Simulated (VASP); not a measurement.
# LiAl16 in VASP: single point with r2SCAN

Aim: the single point of LiAl16 with r2SCAN.

Everything below comes from runs of VASP 6.6.1. Logs are shortened: lines on timing, memory, paths and dates and some standing lists are left out, and cuts for length are marked.

## Step 1: The cell of the first run

The cell holds a slab with vacuum, 17 atoms: a = 5.728 Å, b = 5.728 Å, c = 26.891 Å, α = 90.00°, β = 90.00°, γ = 60.00°.

## Step 2: Single point, r2SCAN

POSCAR

```
LiAl16
1.0
    5.7275649276      0.0000000000      0.0000000000
    2.8637824638      4.9602167292      0.0000000000
    0.0000000000      0.0000000000     26.8913019784
Al Li
16 1
Direct
    0.0000000000      0.0000000000      0.3346807086
    0.1666666667      0.1666666667      0.4216333073
    0.3340753511      0.3340753511      0.5058131644
   -0.0018440226     -0.0018440226      0.5899843273
    0.0000000000      0.5000000000      0.3346807086
    0.1666666667      0.6666666667      0.4216333073
    0.3340753511      0.8318492978      0.5058131644
   -0.0018440226      0.5036880452      0.5899843273
    0.5000000000      0.0000000000      0.3346807086
    0.6666666667      0.1666666667      0.4216333073
    0.8318492978      0.3340753511      0.5058131644
    0.5036880452     -0.0018440226      0.5899843273
    0.5000000000      0.5000000000      0.3346807086
    0.6666666667      0.6666666667      0.4216333073
    0.8333333333      0.8333333333      0.5051723956
    0.5000000000      0.5000000000      0.5936576617
    0.1666666667      0.1666666667      0.6714643665
```

INCAR.step1

```
SYSTEM = LiAl16
ALGO = Normal ; DIPOL = 0.5 0.5 0.475
EDIFF = 1E-4 ; ENCUT = 520
GGA = PE ; IDIPOL = 3
ISMEAR = -1 ; LASPH = .True.
LCHARG = .False. ; LDIPOL = .True.
LREAL = Auto ; LWAVE = .True.
NBANDS = 40 ; NELM = 60
PREC = Accurate ; SIGMA = 0.1
```

INCAR.step2

```
SYSTEM = LiAl16
ALGO = Normal ; DIPOL = 0.5 0.5 0.475
EDIFF = 1E-6 ; ENCUT = 520
IDIPOL = 3 ; ISIF = 2
ISMEAR = -1 ; ISTART = 1
LASPH = .True. ; LCHARG = .False.
LDIPOL = .True. ; LMIXTAU = .True.
LREAL = Auto ; LWAVE = .False.
METAGGA = R2SCAN ; NBANDS = 40
NELM = 60 ; PREC = Accurate
SIGMA = 0.1
```

KPOINTS

```
k-points
0
Gamma
  6 6 1
  0 0 0
```

Potentials or basis: VASP PAW PBE potentials, release 64 (Al, Li_sv).

Launch:

```console
$ cat potpaw_PBE.64/Al/POTCAR potpaw_PBE.64/Li_sv/POTCAR > POTCAR
$ cp INCAR.step1 INCAR
$ mpirun -np 1 vasp_std > vasp.out
$ cp INCAR.step2 INCAR
$ mpirun -np 1 vasp_std > vasp.out
```

OUTCAR:

```text
SYSTEM = LiAl16
   EDIFF = 1E-6
   ENCUT = 520
   ISIF = 2
   ISMEAR = -1
   ISTART = 1
   LASPH = .True.
   LREAL = Auto
   METAGGA = R2SCAN
   NELM = 60
   PREC = Accurate

 ion  position               nearest neighbor table
   1  0.000  0.000  0.335-  10 2.86   6 2.86   2 2.86   9 2.86   9 2.86   5 2.86  13 2.86   5 2.86
                            13 2.86
   2  0.167  0.167  0.422-   3 2.81  11 2.81   7 2.81   9 2.86   5 2.86   1 2.86  10 2.86  10 2.86
                             6 2.86  14 2.86   6 2.86  14 2.86
   3  0.334  0.334  0.506-  10 2.80   6 2.80   2 2.81   8 2.81  12 2.81  11 2.85   7 2.85  15 2.86
                            15 2.86  11 2.88   7 2.88  16 2.88
   4  0.998  0.998  0.590-  17 2.76  15 2.81   7 2.81  11 2.81  12 2.83   8 2.83  16 2.87  16 2.87
                            12 2.90   8 2.90
   5  0.000  0.500  0.335-  14 2.86   2 2.86   6 2.86  13 2.86  13 2.86   1 2.86   9 2.86   9 2.86
                             1 2.86
   6  0.167  0.667  0.422-  15 2.79   7 2.80   3 2.80  13 2.86   1 2.86   5 2.86  14 2.86  14 2.86
                             2 2.86  10 2.86  10 2.86   2 2.86
   7  0.334  0.832  0.506-   6 2.80  14 2.80   2 2.81   4 2.81  12 2.81   3 2.85  11 2.85  15 2.86
                            15 2.86  11 2.88   3 2.88  16 2.88
   8  0.998  0.504  0.590-  17 2.76  15 2.81   3 2.81  11 2.81   4 2.83  12 2.83  16 2.87  16 2.87
                            12 2.90   4 2.90
   9  0.500  0.000  0.335-   2 2.86  14 2.86  10 2.86   1 2.86   1 2.86   5 2.86  13 2.86  13 2.86
                             5 2.86
  10  0.667  0.167  0.422-  15 2.79  11 2.80   3 2.80   1 2.86  13 2.86   9 2.86   2 2.86   2 2.86
                             6 2.86  14 2.86  14 2.86   6 2.86
  11  0.832  0.334  0.506-  10 2.80  14 2.80   2 2.81   8 2.81   4 2.81   3 2.85   7 2.85  15 2.86
                            15 2.86   3 2.88   7 2.88  16 2.88
  12  0.504  0.998  0.590-  17 2.76  15 2.81   7 2.81   3 2.81   4 2.83   8 2.83  16 2.87  16 2.87
                             4 2.90   8 2.90
  13  0.500  0.500  0.335-   6 2.86  10 2.86  14 2.86   5 2.86   5 2.86   1 2.86   9 2.86   1 2.86
                             9 2.86
  14  0.667  0.667  0.422-  15 2.79   7 2.80  11 2.80   5 2.86   9 2.86  13 2.86   6 2.86   6 2.86
                             2 2.86  10 2.86   2 2.86  10 2.86
  15  0.833  0.833  0.505-  14 2.79   6 2.79  10 2.79  12 2.81   8 2.81   4 2.81   7 2.86  11 2.86
                             3 2.86   3 2.86   7 2.86  11 2.86
  16  0.500  0.500  0.594-   8 2.87   8 2.87   4 2.87  12 2.87  12 2.87   4 2.87  11 2.88   3 2.88
                             7 2.88
  17  0.167  0.167  0.671-  12 2.76   8 2.76   4 2.76

  LATTYP: Found a hexagonal cell.
 ALAT       =     5.7275649277
 C/A-ratio  =     4.6950671565

  Lattice vectors:

 A1 = (  -2.8637824638,  -4.9602167292,   0.0000000000)
 A2 = (   5.7275649276,   0.0000000000,   0.0000000000)
 A3 = (   0.0000000000,   0.0000000000,  26.8913019784)

Analysis of symmetry for initial positions (statically):
=====================================================================
 Subroutine PRICEL returns:
 Original cell was already a primitive cell.

 Routine SETGRP: Setting up the symmetry group for a
 hexagonal supercell.

 Subroutine GETGRP returns: Found  6 space group operations
 (whereof  2 operations were pure point group operations)
 out of a pool of 24 trial point group operations.

The static configuration has the point symmetry C_1h.
 The point group associated with its full space group is C_3v.

Analysis of symmetry for dynamics (positions and initial velocities):
=====================================================================
 Subroutine PRICEL returns:
 Original cell was already a primitive cell.

 Routine SETGRP: Setting up the symmetry group for a
 hexagonal supercell.

 Subroutine GETGRP returns: Found  6 space group operations
 (whereof  2 operations were pure point group operations)
 out of a pool of 24 trial point group operations.

The dynamic configuration has the point symmetry C_1h.
 The point group associated with its full space group is C_3v.

 Subroutine INISYM returns: Found  6 space group operations
 (whereof  2 operations are pure point group operations),
 and found     1 'primitive' translations

----------------------------------------------------------------------------------------

                                     Primitive cell

  volume of cell :     763.9809

  direct lattice vectors                    reciprocal lattice vectors
     5.727564928  0.000000000  0.000000000     0.174594267 -0.100802047  0.000000000
     2.863782464  4.960216729  0.000000000     0.000000000  0.201604094  0.000000000
     0.000000000  0.000000000 26.891301978     0.000000000  0.000000000  0.037186745

  length of vectors
     5.727564928  5.727564928 26.891301978     0.201604094  0.201604094  0.037186745

  position of ions in fractional coordinates (direct lattice)
     0.000000000  0.000000000  0.334680709
     0.166666667  0.166666667  0.421633307
     0.334075351  0.334075351  0.505813164
     0.998155977  0.998155977  0.589984327
     0.000000000  0.500000000  0.334680709
     0.166666667  0.666666667  0.421633307
[... 9 lines left out ...]
     0.500000000  0.500000000  0.593657662
     0.166666667  0.166666667  0.671464366

  ion indices of the primitive-cell ions
   primitive index   ion index
                 1           1
                 2           2
                 3           3
                 4           4
                 5           5
                 6           6
[... 9 lines left out ...]
                16          16
                17          17

----------------------------------------------------------------------------------------

 KPOINTS: k-points

Automatic generation of k-mesh.
 Grid dimensions read from file:
 generate k-points for:    6    6    1

 Generating k-lattice:

  Cartesian coordinates                     Fractional coordinates (reciprocal lattice)
     0.029099044 -0.016800341  0.000000000     0.166666667  0.000000000  0.000000000
     0.000000000  0.033600682  0.000000000     0.000000000  0.166666667  0.000000000
     0.000000000  0.000000000  0.037186745     0.000000000  0.000000000  1.000000000

  Length of vectors
     0.033600682  0.033600682  0.037186745

  Shift w.r.t. Gamma in fractional coordinates (k-lattice)
     0.000000000  0.000000000  0.000000000

 Subroutine IBZKPT returns following result:
 ===========================================

 Found      7 irreducible k-points:

 Following reciprocal coordinates:
            Coordinates               Weight
  0.000000  0.000000  0.000000      1.000000
  0.166667  0.000000  0.000000      6.000000
  0.333333  0.000000  0.000000      6.000000
  0.500000  0.000000  0.000000      3.000000
  0.333333  0.166667  0.000000      6.000000
  0.500000  0.166667  0.000000     12.000000
 -0.333333  0.333333  0.000000      2.000000
   k-points           NKPTS =      7   k-points in BZ     NKDIM =      7   number of bands    NBANDS=     40
   number of dos      NEDOS =    301   number of ions     NIONS =     17
   total plane-waves  NPLWV = 460800
   dimension x,y,z NGX =    48 NGY =   48 NGZ =  200
   dimension x,y,z NGXF=    96 NGYF=   96 NGZF=  400
   ions per type =              16   1
   NGX,Y,Z   is equivalent  to a cutoff of  13.93, 13.93, 12.36 a.u.
   NGXF,Y,Z  is equivalent  to a cutoff of  27.86, 27.86, 24.73 a.u.
 SYSTEM =  LiAl16
   PREC   = accura    normal or accurate (medium, high low for compatibility)
   ISTART =      1    job   : 0-new  1-cont  2-samecut
   ICHARG =      0    charge: 1-file 2-atom 10-const
   ISPIN  =      1    spin polarized calculation?
   LNONCOLLINEAR =      F non collinear calculations
   LSORBIT =      F    spin-orbit coupling
   LASPH  =      T    aspherical Exc in radial PAW
   ENCUT  =  520.0 eV  38.22 Ry    6.18 a.u.  10.65 10.65 50.00*2*pi/ulx,y,z
   NELM   =     60;   NELMIN=  2; NELMDL=  0     # of ELM steps
   EDIFF  = 0.1E-05   stopping-criterion for ELM
   LREAL  =      T    real-space projection
   EDIFFG = 0.1E-04   stopping-criterion for IOM
   NSW    =      0    number of steps for IOM
[... 5 lines left out ...]
   TEBEG  =    0.0;   TEEND  =   0.0 temperature during run
   PSTRESS=    0.0 pullay stress
   NELECT =      51.0000    total number of electrons
   NUPDOWN=      -1.0000    fix difference up-down
   EMIN   =  10.00;   EMAX   =-10.00  energy-range for DOS
   EFERMI =   0.00;   METHOD = LEGACY
   ISMEAR =    -1;   SIGMA  =   0.10  broadening in eV -4-tet -1-fermi 0-gaus
   EFERMI_NEDOS =   21; number of points for ismear=-14 and -15
   IALGO  =     38    algorithm
   IMIX   =      4    mixing-type and parameters
     AMIX     =   0.40;   BMIX     =  1.00
     AMIX_MAG =   1.60;   BMIX_MAG =  1.00
  volume/ion in A,a.u.               =      44.94       303.27
  Fermi-wavevector in a.u.,A,eV,Ry     =   0.664106  1.254978  6.000669  0.441037
  Thomas-Fermi vector in A             =   1.737691
   LORBIT       =      0    0 simple, 1 ext, 2 COOP (PROOUT), +10 PAW based schemes
   METAGGA = R2SCAN    functional components
   LHFCALC =     F    Hartree Fock is set to
   AEXX    =    0.0000 exact exchange contribution
   IVDW    =     0    specifies the selected vdW correction
   LEPSILON=     F    determine dielectric tensor
   LRPA    =     F    only Hartree local field effects (RPA)
 non-spin polarized calculation
  energy-cutoff  :      520.00
  volume of cell :      763.98
 maximum number of plane-waves:     20669
 NGX is ok and might be reduce to    48
   NGX = 21   NGY = 21   NGZ =101

 dipolmoment           0.000000      0.000000      0.021782 electrons x Angstroem

 number of electron      50.9999994 magnetization

 dipolmoment           0.000000      0.000000     -0.315455 electrons x Angstroem

 Free energy of the ion-electron system (eV)
  ---------------------------------------------------
  ext. energy  EPLUGINS =         0.00000000
  ---------------------------------------------------
  free energy    TOTEN  =      -106.89475229 eV

  energy without entropy =     -106.68804389  energy(sigma->0) =     -106.79139809

 E-fermi :   0.8190     XC(G=0):  -4.6564

 val. band max:        0.7954938837   @ k =   0.5000   0.1667   0.0000
 cond. band min:       0.9897622828   @ k =   0.0000   0.0000   0.0000
 fundamental gap:      0.1942683990
 Fermi energy:         0.8190186506

 k-point     1 :       0.0000    0.0000    0.0000
  band No.  band energies     occupation
      1     -48.8787      2.00000
      2     -10.7197      2.00000
      3      -9.5425      2.00000
      4      -7.8263      2.00000
      5      -5.3856      2.00000
      6      -4.5432      2.00000
[... 29 lines left out ...]
     36       3.0457      0.00000
     37       3.2700      0.00000

 k-point     2 :       0.1667    0.0000    0.0000
  band No.  band energies     occupation
      1     -48.8787      2.00000
      2     -10.5425      2.00000
      3      -9.3662      2.00000
      4      -7.6517      2.00000
      5      -6.3558      2.00000
      6      -5.3328      2.00000
[... 29 lines left out ...]
     36       3.2185      0.00000
     37       3.8611      0.00000
[... 158 lines left out ...]
     36       3.3051      0.00000
     37       3.3780      0.00000

 k-point     7 :      -0.3333    0.3333    0.0000
  band No.  band energies     occupation
      1     -48.8786      2.00000
      2      -8.6310      2.00000
      3      -8.5975      2.00000
      4      -8.5943      2.00000
      5      -7.4604      2.00000
      6      -7.4478      2.00000
[... 29 lines left out ...]
     36       3.6538      0.00000
     37       3.6697      0.00000
 [bands above 37 left out]

------------------------ aborting loop because EDIFF is reached ----------------------------------------

 vacuum level on the upper side and lower side of the slab       (xc-potential included)        -0.988         0.979

  FORCE on cell =-STRESS in cart. coord.  units (eV):
  Direction    XX          YY          ZZ          XY          YZ          ZX
  --------------------------------------------------------------------------------------
  -------------------------------------------------------------------------------------
  Total       -8.6154518     -8.6154518     -1.5760675      0.0000000      0.0000000      0.0000000
  in kB      -18.0678359    -18.0678359     -3.3052392      0.0000000      0.0000000      0.0000000
  external PRESSURE =     -13.1469703 kB  Pullay stress =       0.0000000 kB

 VOLUME and BASIS-vectors are now :
 -----------------------------------------------------------------------------
  energy-cutoff  :      520.00
  volume of cell :      763.98
      direct lattice vectors                 reciprocal lattice vectors
     5.727564928  0.000000000  0.000000000     0.174594267 -0.100802047  0.000000000
     2.863782464  4.960216729  0.000000000     0.000000000  0.201604094  0.000000000
     0.000000000  0.000000000 26.891301978     0.000000000  0.000000000  0.037186745

 POSITION                                       TOTAL-FORCE (eV/Angst)
 -----------------------------------------------------------------------------------
      0.00000      0.00000      9.00000        -0.004195     -0.002422      0.128884
      1.43189      0.82670     11.33827        -0.000000      0.000000     -0.077358
      2.87016      1.65709     13.60197         0.004811      0.002778      0.007262
      8.57550      4.95107     15.86545         0.001326      0.000765     -0.011261
      1.43189      2.48011      9.00000         0.000000      0.004844      0.128884
      2.86378      3.30681     11.33827         0.003977     -0.002296     -0.125181
[... 9 lines left out ...]
      4.29567      2.48011     15.96423        -0.000000      0.000000     -0.002747
      1.43189      0.82670     18.05655        -0.000000      0.000000     -0.041264
 -----------------------------------------------------------------------------------
    total drift:                               -0.000006     -0.000003     -0.018974

  FREE ENERGIE OF THE ION-ELECTRON SYSTEM (eV)
  ---------------------------------------------------
  free  energy   TOTEN  =      -106.8947522854 eV

  energy  without entropy=     -106.6880438933  energy(sigma->0) =     -106.79139809

 vacuum level on the upper side and lower side of the slab         2.928         4.936
```

Run time: 48 min. Hardware: 1 thread of Intel Xeon Platinum 8259CL at 2.50GHz (Skylake/Cascade Lake), shared host; peak memory 1.1 GiB.

What came out:

| Property | Result |
| --- | --- |
| Free energy | -106.8948 eV |
| Largest force | 0.129 eV/Å |
| Band gap on the k mesh | zero (an odd number of electrons rules out a gap without spin polarisation) |

Forces on the atoms (eV/Å):
```
Al  -0.004 -0.002  0.129
Al   0.000  0.000 -0.077
Al   0.005  0.003  0.007
Al   0.001  0.001 -0.011
Al   0.000  0.005  0.129
Al   0.004 -0.002 -0.125
Al   0.000 -0.006  0.007
Al   0.000 -0.002 -0.011
Al   0.004 -0.002  0.129
Al   0.000  0.005 -0.125
Al  -0.005  0.003  0.007
Al  -0.001  0.001 -0.011
Al   0.000  0.000  0.120
Al  -0.004 -0.002 -0.125
Al   0.000  0.000  0.002
Al   0.000  0.000 -0.003
Li   0.000  0.000 -0.041
```

Levels at points of the mesh, in eV from the Fermi level:
```tsv
k point	band 22	band 23	band 24	band 25	band 26	band 27	band 28	band 29
(0.00, 0.00, 0.00)	-2.08	-2.08	-2.07	-0.78	-0.20	-0.20	-0.04	0.17
(0.50, 0.00, 0.00)	-0.62	-0.61	0.22	0.30	0.53	0.53	0.58	0.62
```

Caveat: the cutoff is under 1.25 times the usual one of these potentials, so pressure, stress and relaxed cells hold a basis-set (Pulay) error; the PAW data sets were made with another functional, which shifts forces and pressure a little.

The gap in the log of VASP goes by the Fermi energy; the results here count the filled bands.